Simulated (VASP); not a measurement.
**Ni₃Sn₄ (space group C2/m): computed properties**

Calculation: PBE GGA with D3 dispersion (Becke-Johnson damping), VASP's PBE PAW potentials (set 64) (plane waves; VASP 6.6.1).

```json
{
 "space_group": "C2/m (12)",
 "cell": "a = 12.1771 Å, b = 4.0400 Å, c = 5.2050 Å, α = γ = 90.00°, β = 105.31°",
 "volume_per_atom": "17.64 Å³/atom",
 "cell_moment": "0.00 μB",
 "density": "8.75 g/cm³"
}
```

```cif
data_Ni6Sn8
_chemical_formula_sum 'Sn8 Ni6'
_space_group_name_H-M_alt 'C2/m'
_space_group_IT_number 12
_space_group_name_Hall '-C 2y'
_cell_length_a 12.17709
_cell_length_b 4.03995
_cell_length_c 5.20503
_cell_angle_alpha 90.000
_cell_angle_beta 105.307
_cell_angle_gamma 90.000
loop_
_atom_site_label
_atom_site_type_symbol
_atom_site_symmetry_multiplicity
_atom_site_Wyckoff_symbol
_atom_site_fract_x
_atom_site_fract_y
_atom_site_fract_z
_atom_site_occupancy
Sn1 Sn 4 i 0.17130 0.00000 0.81135 1
Sn2 Sn 4 i 0.07164 0.50000 0.31319 1
Ni1 Ni 2 a 0.00000 0.00000 0.00000 1
Ni2 Ni 4 i 0.21603 0.00000 0.33553 1
```
(The calculation used a cell of 7 atoms; values per cell refer to that cell.)

The structure comes from a measured Ni3Sn4 entry (C2/m) of the Crystallography Open Database, whose conditions weren't checked. It was relaxed first. Symmetry was kept, so distortions that lower it aren't found.
